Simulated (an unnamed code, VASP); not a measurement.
# YbGe2: VASP beside the unnamed code, part 2 of 2

Wanted: the spread between two codes on one cell, functional and k mesh. The cell is invented: As first built, before any earlier steps moved the atoms (in the runner's words): it takes the YbSi2 structure with some of its atoms replaced by other elements, volume scaled by an estimate. It may not be a known or stable phase. The cell is taken from a series of VASP runs on this material, whose earlier steps may have relaxed, scaled or displaced it; both programs get it as it stands. Other levels of theory on this material are compared in a session of their own.

VASP 6.6.1 and the unnamed code.

So far: Set-up; the unnamed code: band structure, RPBE with D4.

### 3. VASP: band structure, RPBE with D4

Level of this step: RPBE with D4, spin-polarised from a ferromagnetic start; plane waves and PAW (Yb, Ge_d); invented cell (VASP).

The same cell, functional, mesh and smearing now go to VASP, with its own data sets and cutoff.

Lines of VASP's logs that name or quote its potential files are left out.

INCAR reads:

```
SYSTEM = YbGe2
PREC = Accurate
ENCUT = 450
EDIFF = 1E-06
NELM = 150
ISMEAR = -1
SIGMA = 0.05
LREAL = .FALSE.
ALGO = Normal
GGA = RP
IVDW = 13
NBANDS = 40
ISPIN = 2
MAGMOM = 1 0 0
LMAXMIX = 6
AMIX = 0.2
BMIX = 1E-04
AMIX_MAG = 0.8
BMIX_MAG = 1E-04
LORBIT = 11
LWAVE = .FALSE.
LCHARG = .FALSE.
```

POSCAR reads:

```
YbGe2
1.0
    4.3044583100      0.0000000551      0.0000000000
   -2.1522285520      3.7277703580      0.0000000000
    0.0000000000      0.0000000000      3.9669661297
Yb Ge
1 2
Direct
    0.0000000000      0.0000000000      0.0000000000
    0.3333333300      0.6666666700      0.5000000000
    0.6666666700      0.3333333300      0.5000000000
```

KPOINTS reads:

```
Automatic mesh
0
Gamma
5 5 5
0 0 0
```

KPOINTS_OPT reads:

```
Line mode
16
Line-mode
Reciprocal
  0.00000000   0.00000000   0.00000000 GAMMA
  0.50000000   0.00000000   0.00000000 M

  0.50000000   0.00000000   0.00000000 M
  0.33333333   0.33333333   0.00000000 K

  0.33333333   0.33333333   0.00000000 K
  0.00000000   0.00000000   0.00000000 GAMMA

  0.00000000   0.00000000   0.00000000 GAMMA
  0.00000000   0.00000000   0.50000000 A

  0.00000000   0.00000000   0.50000000 A
  0.50000000   0.00000000   0.50000000 L

  0.50000000   0.00000000   0.50000000 L
  0.33333333   0.33333333   0.50000000 H

  0.33333333   0.33333333   0.50000000 H
  0.00000000   0.00000000   0.50000000 A

  0.50000000   0.00000000   0.50000000 L
  0.50000000   0.00000000   0.00000000 M

  0.33333333   0.33333333   0.00000000 K
  0.33333333   0.33333333   0.50000000 H
```

PAW data sets: Yb and Ge_d (PBE family, release 64).

The run is started by

```sh
> mpirun -np 1 vasp_std
```

Numbers of over 12 decimals in the logs are rounded to 6 here.

Log:

```text
[banner, memory and clock lines left out]
running    1 mpi-ranks, on    1 nodes
 distrk:  each k-point on    1 cores,    1 groups
 distr:  one band on    1 cores,    1 groups

 POSCAR found type information on POSCAR YbGe
 POSCAR found :  2 types and       3 ions
|                                                                             |
|               ----> ADVICE to this user running VASP <----                  |
|                                                                             |
|     You enforced a specific xc type in the INCAR file but a different       |
|     [... a line on the potential file left out ...]
|     I HOPE YOU KNOW WHAT YOU ARE DOING!                                     |
|                                                                             |

 LDA part: xc-table for (Slater+PW92), standard interpolation
 POSCAR, INCAR and KPOINTS ok, starting setup
 FFT: planning ... GRIDC
 FFT: planning ... GRID_SOFT
 FFT: planning ... GRID
 WAVECAR not read
 entering main loop
       N       E                     dE             d eps       ncg     rms          rms(c)
DAV:   1     0.395641673994E+03    0.39564E+03   -0.17979E+04  3656   0.642E+03
DAV:   2     0.612723569655E+02   -0.33437E+03   -0.31479E+03  3136   0.109E+03
DAV:   3    -0.412102047110E+01   -0.65393E+02   -0.64084E+02  2800   0.191E+02
DAV:   4    -0.112206849056E+02   -0.70997E+01   -0.69971E+01  3656   0.643E+01
DAV:   5    -0.126330769363E+02   -0.14124E+01   -0.14009E+01  4456   0.202E+01    0.226E+01
DAV:   6    -0.127394843862E+02   -0.10641E+00   -0.77303E-01  4224   0.679E+00    0.173E+01
DAV:   7    -0.128459126648E+02   -0.10643E+00   -0.48124E-01  3560   0.168E+01    0.127E+01
DAV:   8    -0.127737105881E+02    0.72202E-01   -0.50292E-01  3792   0.247E+01    0.614E+00
DAV:   9    -0.127223641457E+02    0.51346E-01   -0.10047E-01  3896   0.968E+00    0.281E+00
DAV:  10    -0.127131739340E+02    0.91902E-02   -0.68538E-02  3816   0.927E+00    0.358E+00
DAV:  11    -0.127185859846E+02   -0.54121E-02   -0.24198E-02  4160   0.262E+00    0.260E+00
DAV:  12    -0.127102041690E+02    0.83818E-02   -0.58789E-03  4216   0.199E+00    0.125E+00
DAV:  13    -0.127103929790E+02   -0.18881E-03   -0.88866E-03  4144   0.292E+00    0.473E-01
DAV:  14    -0.127096535071E+02    0.73947E-03   -0.13713E-03  4176   0.793E-01    0.285E-01
DAV:  15    -0.127095281855E+02    0.12532E-03   -0.37616E-04  4376   0.519E-01    0.119E-01
DAV:  16    -0.127095551145E+02   -0.26929E-04   -0.15759E-04  3848   0.151E-01    0.626E-02
DAV:  17    -0.127095610208E+02   -0.59063E-05   -0.17941E-05  4112   0.461E-02    0.737E-02
DAV:  18    -0.127095473473E+02    0.13673E-04   -0.12919E-05  3032   0.135E-01    0.192E-02
DAV:  19    -0.127095488009E+02   -0.14536E-05   -0.35171E-06  3096   0.388E-02    0.156E-02
DAV:  20    -0.127095489031E+02   -0.10218E-06   -0.50825E-07  2112   0.889E-03
   1 F= -.14489475E+02 E0= -.14482963E+02  d E =-.130240E-01  mag=    -0.0004
 Start KPOINTS_OPT (optional k-point list driver)
k-point batch [1-15\144]
       N       E                     dE             ncg
DAV:   1    -0.157466930661E+04   -0.10328E+05     3624
DAV:   2    -0.668681210526E+04   -0.51121E+04     3064
DAV:   3    -0.769080203132E+04   -0.10040E+04     2792
DAV:   4    -0.780296585516E+04   -0.11216E+03     3744
DAV:   5    -0.782702882742E+04   -0.24063E+02     4536
DAV:   6    -0.782816512149E+04   -0.11363E+01     3752
DAV:   7    -0.782825309713E+04   -0.87976E-01     4120
DAV:   8    -0.782825581596E+04   -0.27188E-02     3704
DAV:   9    -0.782825594956E+04   -0.13360E-03     3888
DAV:  10    -0.782825595666E+04   -0.70969E-05     2504
DAV:  11    -0.782825595726E+04   -0.59481E-06     1824
[...]
k-point batch [136-144\144]
       N       E                     dE             ncg
DAV:   1     0.774660852561E+04   -0.16256E+05     2168
DAV:   2     0.466076881504E+04   -0.30858E+04     1888
DAV:   3     0.407592246189E+04   -0.58485E+03     1752
DAV:   4     0.401388522314E+04   -0.62037E+02     2376
DAV:   5     0.400176799920E+04   -0.12117E+02     2680
DAV:   6     0.400111808453E+04   -0.64991E+00     2376
DAV:   7     0.400107593724E+04   -0.42147E-01     2456
DAV:   8     0.400107436787E+04   -0.15694E-02     2352
DAV:   9     0.400107428330E+04   -0.84564E-04     2392
DAV:  10     0.400107427936E+04   -0.39484E-05     1672
DAV:  11     0.400107427908E+04   -0.27077E-06     1096
```

Parts of OUTCAR (step 3):

```text
ion  position               nearest neighbor table
   1  0.000  0.000  0.000-   2 3.18   3 3.18   2 3.18   3 3.18   2 3.18   2 3.18   3 3.18   3 3.18
                             3 3.18   3 3.18   2 3.18   2 3.18
   2  0.333  0.667  0.500-   3 2.49   3 2.49   3 2.49   1 3.18   1 3.18   1 3.18   1 3.18   1 3.18
                             1 3.18
   3  0.667  0.333  0.500-   2 2.49   2 2.49   2 2.49   1 3.18   1 3.18   1 3.18   1 3.18   1 3.18
                             1 3.18

  LATTYP: Found a hexagonal cell.
 ALAT       =     4.3044583100
 C/A-ratio  =     0.9215947383

 Subroutine GETGRP returns: Found 24 space group operations
 (whereof 24 operations were pure point group operations)

The static configuration has the point symmetry D_6h.

 Found     15 irreducible k-points:

   k-points           NKPTS =     15   k-points in BZ     NKDIM =     15   number of bands    NBANDS=     40

   dimension x,y,z NGX =    30 NGY =   30 NGZ =   28
   dimension x,y,z NGXF=    60 NGYF=   60 NGZF=   56

   ENCUT  =  450.0 eV  33.07 Ry    5.75 a.u.   7.45  7.45  6.86*2*pi/ulx,y,z

   NELECT =      52.0000    total number of electrons

 k-points in reciprocal lattice and weights: Automatic mesh
   0.00000000  0.00000000  0.00000000       0.008
   0.20000000  0.00000000  0.00000000       0.048
   0.40000000  0.00000000  0.00000000       0.048
   0.20000000  0.20000000  0.00000000       0.048
   0.40000000  0.20000000  0.00000000       0.048
   0.00000000  0.00000000  0.20000000       0.016
   0.20000000  0.00000000  0.20000000       0.096
   0.40000000  0.00000000  0.20000000       0.096
   0.20000000  0.20000000  0.20000000       0.096
[...]
0.20000000  0.20000000  0.40000000       0.096
   0.40000000  0.20000000  0.40000000       0.096

 average (electrostatic) potential at core
       1 -31.9932       2 -74.2835       3 -74.2835

 E-fermi :   5.3293

 spin component 1
 k-point     1 :       0.0000    0.0000    0.0000
  band No.  band energies     occupation
    ...
     22       4.7944      0.99998
     23       4.7944      0.99998
     24       4.8712      0.99989
     25       4.9302      0.99966
     26       5.0770      0.99361
     27       5.3412      0.44069
     28       7.0804      0.00000
     29       7.0804      0.00000
     30       8.2974      0.00000
     31       9.4160      0.00000
    ...

 k-point     2 :       0.2000    0.0000    0.0000
  band No.  band energies     occupation
    ...
     22       4.8010      0.99997
     23       4.8022      0.99997
     24       4.8805      0.99987
     25       4.9189      0.99973
     26       5.0175      0.99805
     27       5.8559      0.00003
     28       6.9634      0.00000
     29       7.6727      0.00000
     30       8.8518      0.00000
     31       9.1470      0.00000
    ...

 k-point     3 :       0.4000    0.0000    0.0000
  band No.  band energies     occupation
    ...
     22       4.8136      0.99997
     23       4.8152      0.99997
     24       4.8407      0.99994
     25       4.8963      0.99983
     26       4.9125      0.99976
     27       7.3977      0.00000
     28       7.6386      0.00000
     29       8.7868      0.00000
     30       8.8336      0.00000
     31       9.4032      0.00000
    ...

 k-point     4 :       0.2000    0.2000    0.0000
  band No.  band energies     occupation
    ...
     21       4.8029      0.99997
     22       4.8198      0.99996
     23       4.8237      0.99996
     24       4.8376      0.99995
     25       4.9542      0.99945
     26       5.6022      0.00424
     27       6.1314      0.00000
     28       7.0023      0.00000
     29       7.7699      0.00000
     30       9.2819      0.00000
    ...

 k-point     5 :       0.4000    0.2000    0.0000
  band No.  band energies     occupation
    ...
     21       4.7851      0.99998
     22       4.8202      0.99996
     23       4.8443      0.99994
     24       4.8692      0.99990
     25       4.8863      0.99986
     26       5.5530      0.01128
     27       5.9662      0.00000
     28       7.9105      0.00000
     29       8.5440      0.00000
     30       9.1930      0.00000
    ...

 k-point     6 :       0.0000    0.0000    0.2000
  band No.  band energies     occupation
    ...
     22       4.8332      0.99995
     23       4.8332      0.99995
     24       4.8416      0.99994
     25       4.8716      0.99989
     26       4.8867      0.99986
     27       6.1965      0.00000
     28       6.1965      0.00000
     29       7.0989      0.00000
     30       9.2429      0.00000
     31       9.2429      0.00000
    ...

  DFT-D4 for vdW energy calculation

  Edisp (eV):   -1.77993

  Total      -0.11018    -0.11018    -0.13333    -0.00000     0.00000    -0.00000
  in kB      -2.77327    -2.77327    -3.35585    -0.00000     0.00000    -0.00000
  external pressure =       -2.97 kB  Pullay stress =        0.00 kB

  energy-cutoff  :      450.00
  volume of cell :       63.65
      direct lattice vectors                 reciprocal lattice vectors
     4.304458310  0.000000055  0.000000000     0.232317267  0.134128395  0.000000000
    -2.152228552  3.727770358  0.000000000    -0.000000003  0.268256866  0.000000000
     0.000000000  0.000000000  3.966966130     0.000000000  0.000000000  0.252081809

 POSITION                                       TOTAL-FORCE (eV/Angst)
 -----------------------------------------------------------------------------------
      0.00000      0.00000      0.00000        -0.000000     -0.000000     -0.000000
      0.00000      2.48518      1.98348         0.000000      0.000000     -0.000000
      2.15223      1.24259      1.98348        -0.000000      0.000000      0.000000
 -----------------------------------------------------------------------------------
    total drift:                               -0.000000      0.000000      0.000000

  FREE ENERGIE OF THE ION-ELECTRON SYSTEM (eV)
  ---------------------------------------------------
  free  energy   TOTEN  =       -14.4894747022 eV

  energy  without entropy=      -14.4764506874  energy(sigma->0) =      -14.48296269

 total charge
# of ion       s       p       d       f       tot
--------------------------------------------------
    1        2.112   6.049   0.421  13.577  22.159
    2        1.169   1.208  10.033   0.000  12.411
    3        1.169   1.208  10.033   0.000  12.411
--------------------------------------------------
tot          4.449   8.466  20.488  13.577  46.980

 magnetization (x)
# of ion       s       p       d       f       tot
--------------------------------------------------
    1        0.000   0.000   0.000   0.000   0.000
    2       -0.000  -0.000  -0.000   0.000  -0.000
    3       -0.000  -0.000  -0.000   0.000  -0.000
--------------------------------------------------
tot         -0.000  -0.000  -0.000   0.000   0.000

[... 6 further parts left out ...]
```

The run ends at a pressure of -0.30 GPa.

### 4. Comparison

Known differences besides the potentials themselves: the cutoff is 420 eV in the unnamed code and 450 eV in VASP; the unnamed code makes its cores anew for this functional, VASP keeps those of its PBE data sets; VASP leaves aspherical gradient terms in its spheres out (LASPH is not set), the unnamed code keeps them. Total energies have different zeros and are not compared.

The two programs side by side:

```tsv
quantity	unnamed code	VASP	difference
pressure (GPa)	0.40	-0.30	+0.70
```

### 5. Summary of results

| Item | Value |
| --- | --- |
| difference in pressure (band structure, RPBE with D4) | 0.70 GPa |

In words: The difference in pressure is 0.70 GPa (band structure, RPBE with D4), within the 1 GPa picked in this series as the mark of a large difference. 6 further runs of this series are not shown here. How closely two codes agree says nothing of how well the functional describes the real material.

[Lines on the potential files, build, host, timing and source positions are cut from VASP's logs without a mark.]

[Logs are printed without paths, hosts, clocks, repeated set-up lines and the standing remarks that a program may print on its own settings, such as how far it seeks lower states.]

[Hosts, paths, dates, database ids (printed as entryN), source tags and the programs' standing remarks are cut or masked in the printed files.]
